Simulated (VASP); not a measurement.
VASP ran on this input.

### INCAR
```
SYSTEM = Al
PREC = Accurate
ENCUT = 400
EDIFF = 1E-6
NELM = 100
ALGO = Normal
LREAL = .FALSE.
LASPH = .TRUE.
ISMEAR = 1
SIGMA = 0.1
GGA = PE
LWAVE = .FALSE.
LCHARG = .FALSE.
ISIF = 2
LSORBIT = .TRUE.
MAGMOM = 0 0 0
GGA_COMPAT = .FALSE.
```

POSCAR:
```
Al
1
    0.0000000000     2.0250000000     2.0250000000
    2.0250000000     0.0000000000     2.0250000000
    2.0250000000     2.0250000000     0.0000000000
Al
1
Direct
  0.0000000000   0.0000000000   0.0000000000
```

File KPOINTS:
```
Automatic mesh
0
Gamma
12 12 12
0 0 0
```

POTCAR, in this order: Al (PBE.64 set). Program: vasp_std.

What VASP printed:

**standard output**
```
 POSCAR found type information on POSCAR Al
 POSCAR found :  1 types and       1 ions
 Reading from existing POTCAR

 -----------------------------------------------------------------------------
|                                                                             |
|     EEEEEEE  RRRRRR   RRRRRR   OOOOOOO  RRRRRR      ###     ###     ###     |
|     E        R     R  R     R  O     O  R     R     ###     ###     ###     |
|     E        R     R  R     R  O     O  R     R     ###     ###     ###     |
|     EEEEE    RRRRRR   RRRRRR   O     O  RRRRRR       #       #       #      |
|     E        R   R    R   R    O     O  R   R                               |
|     E        R    R   R    R   O     O  R    R      ###     ###     ###     |
|     EEEEEEE  R     R  R     R  OOOOOOO  R     R     ###     ###     ###     |
|                                                                             |
|     ERROR: Noncollinear calculations require that VASP is compiled          |
|     without the flag -DNGXhalf and-DNGZhalf.                                |
|     You probably tried to run a noncollinear calculation                    |
|     (LNONCOLLINEAR=T) with the executable vasp_std. Use vasp_ncl            |
|     instead!                                                                |
|                                                                             |
|       ---->  I REFUSE TO CONTINUE WITH THIS SICK JOB ... BYE!!! <----       |
|                                                                             |
 -----------------------------------------------------------------------------
```

Problem. From input and log, find the fault in this run and mend it.

Solution. The cause: LSORBIT needs the non-collinear program vasp_ncl. VASP stops with an error: ERROR: Noncollinear calculations require that VASP is compiled without the flag -DNGXhalf and-DNGZhalf. You probably tried to run a noncollinear calculation (LNONCOLLINEAR=T) with the executable vasp_std. Use vasp_ncl instead! ----> I REFUSE TO CONTINUE WITH THIS SICK JOB ... BYE!!! <---- To mend it, run vasp_ncl.

The mended run (PBE GGA with spin-orbit coupling, plane waves, VASP's PBE PAW potentials (set 64)) converges, and its OSZICAR ends with
```
   1 F= -.37532275E+01 E0= -.37534849E+01  d E =0.772028E-03  mag=    -0.0000     0.0000     0.0000
```

The compound is Al in the fcc structure. The cell was not relaxed at this level.
